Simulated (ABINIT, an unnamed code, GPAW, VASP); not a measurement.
# CrO2 (Pnnm, 6 atoms in the cell) computed with different codes at matched settings

Self-consistent single point, at a second geometry (lattice scaled by 0.98). First geometry:

```yaml
crystal:
  lattice:
    - [4.44805, 0.00000, 0.00000]
    - [0.00000, 4.52924, 0.00000]
    - [0.00000, 0.00000, 2.98596]
  atoms:
    - { symbol: Cr, position: [0.50000, 0.50000, 0.50000] }
    - { symbol: Cr, position: [0.00000, 0.00000, 0.00000] }
    - { symbol: O, position: [0.79297, 0.18982, 0.50000] }
    - { symbol: O, position: [0.20703, 0.81018, 0.50000] }
    - { symbol: O, position: [0.29297, 0.31018, 0.00000] }
    - { symbol: O, position: [0.70703, 0.68982, 0.00000] }
```
(The runs started spin-polarised and ended ferromagnetic.)

Shared settings, as the unnamed code writes them: kpoints.mp_grid.grid = 4 4 5; scf.occupations.method = gaussian; scf.occupations.width = 0.272 eV. Potentials and cutoffs stand in the table.

```tsv
code	model	ΔF from the first geometry (meV/atom)	pressure (GPa)	largest force (eV/Å)	size of the net moment (μB/atom)	cutoff
GPAW	PBEsol, GPAW PAW datasets PBEsol (made by gpaw-setup)	-23.6	–	0.254	0.67	900 eV
unnamed code	PBEsol, PAW files made with PBE	-43.1	-5.49	0.268	0.67	default
ABINIT	PBEsol, norm-conserving pseudopotentials (PseudoDojo nc-sr-04 PBEsol standard)	-44.2	-5.25	0.274	0.67	1279 eV
VASP	PBEsol, VASP's PBE PAW potentials (set 64)	-41.9	-12.22	0.261	0.67	400 eV
```

For the unnamed code (by 0.5 GPa) and VASP (by 7.5 GPa) the energy change implies a higher mean pressure, against the two pressures, than for the other programs: a sign of finite-basis (Pulay) stress.

A dash marks a value that a program does not give, or that is left out as unsure.

On the unnamed code's run: the magnetic order is the one reached from the spin-polarised start; others were not searched systematically.

The spread over the programs that give each value: ΔF from the first geometry within 20.6 meV/atom; pressure within 6.97 GPa; largest force within 0.020 eV/Å; size of the net moment within 0.00 μB/atom. Nearly all of the spread in ΔF comes from GPAW (-23.6 meV/atom); the other three lie between -41.9 and -44.2. With the same functional, mesh and net moment, this points to GPAW's datasets or unconverged basis rather than to the material, so its ΔF should not be relied on without a cutoff test.

The unnamed code's pressure is given at a fixed set of plane waves, as the other plane-wave codes print theirs; with its correction for the finite basis it is -4.90 GPa (the shift of 0.59 GPa shows how far the cutoff is from converged). The pressure of GPAW is left out: its cutoff lies under the one at which its stress was checked. In the pressure, VASP (by 6.73) lies more than 1 GPa from the median of the plane-wave programs.

The shared mesh is coarse (it stands for a supercell whose shortest vector is 15 Å), so the values are not converged in it.

VASP's run is marked for a possible Pulay error in its stress at this cutoff; no cutoff test was made.

The starting cell comes from a database of computed structures (which also holds hypothetical and non-ambient phases and stackings), without a prior relaxation at this level. For this run, on top of that: lattice scaled by 0.98.

Left out of this page: Quantum ESPRESSO, CP2K, FLEUR and SIESTA (not drawn, or without a comparable value).

Keys are those of the unnamed code.
